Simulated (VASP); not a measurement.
All values below come from PBE GGA with D3 dispersion (zero damping), VASP's PBE PAW potentials (set 64) (plane waves; VASP 6.6.1).

Input for VASP

File POSCAR:
```
Li2S
1
    0.0000000000     2.7977936414     2.7977936414
    2.7977936414     0.0000000000     2.7977936414
    2.7977936414     2.7977936414     0.0000000000
Li S
2 1
Direct
  0.2500000000   0.2500000000   0.2500000000
  0.7500000000   0.7500000000   0.7500000000
  0.0000000000   0.0000000000   0.0000000000
```

### INCAR
```
# general
SYSTEM = Li2S
PREC   = Accurate
ENCUT  = 520
LREAL  = .False.
LASPH  = .True.

# electronic loop
EDIFF  = 1E-7
NELM   = 100
ALGO   = Normal

# smearing
ISMEAR = -5

# functional
GGA    = PE
IVDW   = 11

# ions
ISIF   = 2

# output
LWAVE  = .False.
LCHARG = .True.
LORBIT = 11
NEDOS  = 601

# other
LEFG   = .True.
```

File KPOINTS:
```
kpoints
0
gamma
  8 8 8
```

POTCAR, in this order: Li_sv S (PBE.64 set). Program: vasp_std.

The resulting files:

**OSZICAR**
```
       N       E                     dE             d eps       ncg     rms          rms(c)
DAV:   1     0.406942738919E+02    0.40694E+02   -0.56089E+03   580   0.117E+03
DAV:   2    -0.617729090949E+01   -0.46872E+02   -0.45333E+02   726   0.202E+02
DAV:   3    -0.120591912498E+02   -0.58819E+01   -0.58633E+01  1018   0.574E+01
DAV:   4    -0.122694481273E+02   -0.21026E+00   -0.21014E+00   888   0.127E+01
DAV:   5    -0.122728582508E+02   -0.34101E-02   -0.34096E-02   850   0.149E+00    0.400E+00
DAV:   6    -0.119803120010E+02    0.29255E+00   -0.63338E-01   616   0.364E+00    0.308E+00
DAV:   7    -0.119645754703E+02    0.15737E-01   -0.19956E-01   846   0.223E+00    0.185E+00
DAV:   8    -0.119747628355E+02   -0.10187E-01   -0.31189E-02   754   0.124E+00    0.563E-01
DAV:   9    -0.119740828368E+02    0.68000E-03   -0.22417E-03   778   0.265E-01    0.195E-01
DAV:  10    -0.119746229615E+02   -0.54012E-03   -0.11377E-03   630   0.214E-01    0.109E-01
DAV:  11    -0.119746144779E+02    0.84837E-05   -0.60909E-05   862   0.571E-02    0.275E-02
DAV:  12    -0.119746195035E+02   -0.50257E-05   -0.91373E-06   644   0.216E-02    0.535E-03
DAV:  13    -0.119746192287E+02    0.27485E-06   -0.47608E-07   952   0.627E-03    0.535E-03
DAV:  14    -0.119746191134E+02    0.11533E-06   -0.99656E-08   490   0.311E-03    0.128E-03
DAV:  15    -0.119746191798E+02   -0.66448E-07   -0.34810E-08   336   0.185E-03
   1 F= -.12556836E+02 E0= -.12556836E+02  d E =0.000000E+00
```

**OUTCAR**
```
------------------------ aborting loop because EDIFF is reached ----------------------------------------
 Edisp (eV)   -0.58222
  FORCE on cell =-STRESS in cart. coord.  units (eV):
  Direction    XX          YY          ZZ          XY          YZ          ZX
  --------------------------------------------------------------------------------------
  Total       0.00387     0.00387     0.00387     0.00000     0.00000    -0.00000
  in kB       0.14162     0.14162     0.14162     0.00000     0.00000    -0.00000
  external pressure =        0.14 kB  Pullay stress =        0.00 kB
  volume of cell :       43.80
      direct lattice vectors                 reciprocal lattice vectors
     0.000000000  2.797793641  2.797793641    -0.178712251  0.178712251  0.178712251
     2.797793641  0.000000000  2.797793641     0.178712251 -0.178712251  0.178712251
     2.797793641  2.797793641  0.000000000     0.178712251  0.178712251 -0.178712251
 POSITION                                       TOTAL-FORCE (eV/Angst)
 -----------------------------------------------------------------------------------
      1.39890      1.39890      1.39890        -0.000000      0.000000      0.000000
      4.19669      4.19669      4.19669         0.000000     -0.000000      0.000000
      0.00000      0.00000      0.00000         0.000000      0.000000     -0.000000
 -----------------------------------------------------------------------------------
    total drift:                                0.000000     -0.000000      0.000000
  FREE ENERGIE OF THE ION-ELECTRON SYSTEM (eV)
  ---------------------------------------------------
  free  energy   TOTEN  =       -12.5568358725 eV

  energy  without entropy=      -12.5568358725  energy(sigma->0) =      -12.55683587

 total charge

# of ion       s       p       d       tot
------------------------------------------
    1        2.024   0.063   0.000   2.087
    2        2.024   0.063   0.000   2.087
    3        1.301   2.514   0.000   3.815
--------------------------------------------------
tot          5.350   2.640   0.000   7.990

 Electric field gradients after diagonalization (V/A^2)
 (convention: |V_zz| > |V_xx| > |V_yy|)
----------------------------------------------------------------------
 ion       V_xx      V_yy      V_zz     asymmetry (V_yy - V_xx)/ V_zz
----------------------------------------------------------------------
   1      -0.005    -0.005     0.009       0.000
   2      -0.005    -0.005     0.009       0.000
   3       0.000     0.000    -0.001       0.000
```
(Selected blocks of OUTCAR.)

File OUTCAR:
```
 val. band max:        1.8089381233   @ k =   0.0000   0.0000   0.0000

 cond. band min:       5.1573709213   @ k =   0.5000   0.5000   0.0000


 Fermi energy:         1.8294687449

 k-point     1 :       0.0000    0.0000    0.0000
  band No.  band energies     occupation
      1     -42.2746      2.00000
      2     -42.2219      2.00000
      3      -9.3626      2.00000
      4       1.8089      2.00000
      5       1.8089      2.00000
      6       1.8089      2.00000
      7       6.3686      0.00000
      8       8.0597      0.00000
      9       8.0597      0.00000
     10       8.0597      0.00000

 k-point     2 :       0.1250    0.0000    0.0000
  band No.  band energies     occupation
      1     -42.2724      2.00000
      2     -42.2236      2.00000
      3      -9.3010      2.00000
      4       1.1780      2.00000
      5       1.7132      2.00000
      6       1.7133      2.00000
      7       6.7956      0.00000
      8       8.3087      0.00000
      9       8.3087      0.00000
     10       8.4611      0.00000

 k-point     3 :       0.2500    0.0000    0.0000
  band No.  band energies     occupation
      1     -42.2662      2.00000
      2     -42.2289      2.00000
      3      -9.1420      2.00000
      4       0.0220      2.00000
      5       1.5074      2.00000
      6       1.5074      2.00000
      7       7.4395      0.00000
      8       8.6457      0.00000
      9       8.6457      0.00000
     10       9.4160      0.00000

 k-point     4 :       0.3750    0.0000    0.0000
  band No.  band energies     occupation
      1     -42.2572      2.00000
      2     -42.2370      2.00000
      3      -8.9657      2.00000
      4      -0.8988      2.00000
      5       1.3289      2.00000
      6       1.3289      2.00000
      7       7.9610      0.00000
      8       8.5317      0.00000
      9       8.5317      0.00000
     10      10.2122      0.00000

 k-point     5 :       0.5000    0.0000    0.0000
...
```

The compound is Li2S in the antifluorite structure. It was relaxed first, which changed the volume by -6 %.
